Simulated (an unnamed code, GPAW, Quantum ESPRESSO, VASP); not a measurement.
**Code comparison for SrCaI4 (P1, 6 atoms in the cell)**

Self-consistent single point.

```
SrCaI4
1.0
    7.28074     0.00000     0.00000
    0.00000     4.66211     0.00000
   -0.03196     0.00000     8.10929
Sr Ca I
1 1 4
Direct
  0.00132   0.00308   0.99831
  0.00124   0.50009   0.49820
  0.23815   0.99865   0.34718
  0.76100   0.00304   0.65275
  0.24960   0.50046   0.82449
  0.74868   0.49467   0.17907
```

All programs got the same cell, k-point mesh and kind of occupations (some realise fixed ones as a very narrow smearing) (in the unnamed code's words: kpoints.mp_grid.grid = 2 3 2; scf.occupations.method = fixed); potentials, basis and cutoffs are each program's usual ones.

```tsv
code	model	pressure (GPa)	largest force (eV/Å)	gap on the mesh (eV)	cutoff
Quantum ESPRESSO	PBEsol, PseudoDojo standard norm-conserving (PBESOL) pseudopotentials	-0.91	0.242	3.650	70 Ry
VASP	PBEsol, VASP's PBE PAW potentials (set 64)	-0.86	0.225	3.640	300 eV
unnamed code	PBEsol, PAW files made with PBE	-0.90	0.241	3.652	default
GPAW	PBEsol, GPAW PAW datasets PBEsol (made by gpaw-setup)	-0.81	0.225	3.661	600 eV
```

Size of the force on each atom (eV/Å): Sizes of forces hide their directions.

```tsv
code	Sr1	Ca2	I3	I4	I5	I6
Quantum ESPRESSO	0.115	0.066	0.096	0.146	0.175	0.242
VASP	0.117	0.067	0.080	0.129	0.159	0.225
unnamed code	0.115	0.066	0.095	0.145	0.174	0.241
GPAW	0.118	0.067	0.080	0.129	0.159	0.225
```

Gaps are read on the mesh.

The spread over the programs that give each value: pressure within 0.10 GPa; largest force within 0.017 eV/Å; gap on the mesh within 0.021 eV.

The starting cell comes from a database of computed structures (which also holds hypothetical and non-ambient phases and stackings), without a prior relaxation at this level. Its atoms were displaced at random from the sites of space group no. 10. On the unnamed code's run: Spin-orbit coupling is off.

Q: Why do the programs differ, and what cannot be compared?

A: Differences of this kind can come from the potentials, where these differ, and from what each basis and cutoff leave unconverged. The valence holds different numbers of electrons (Quantum ESPRESSO 48, VASP 48, the unnamed code 88, GPAW 48). The zero of total energies and Fermi levels follows the potentials and each program's conventions, so they are not compared here. The unnamed code's pressure is given at a fixed set of plane waves, as the other plane-wave codes print theirs.

VASP's run is marked for a possible Pulay error in its stress at this cutoff; no cutoff test was made.

VASP ran the fixed occupations as a Gaussian smearing of 0.01 eV.

Left out of this page: ABINIT, CP2K, Elk, FLEUR and SIESTA (not drawn, or without a comparable value).

Keys are those of the unnamed code.
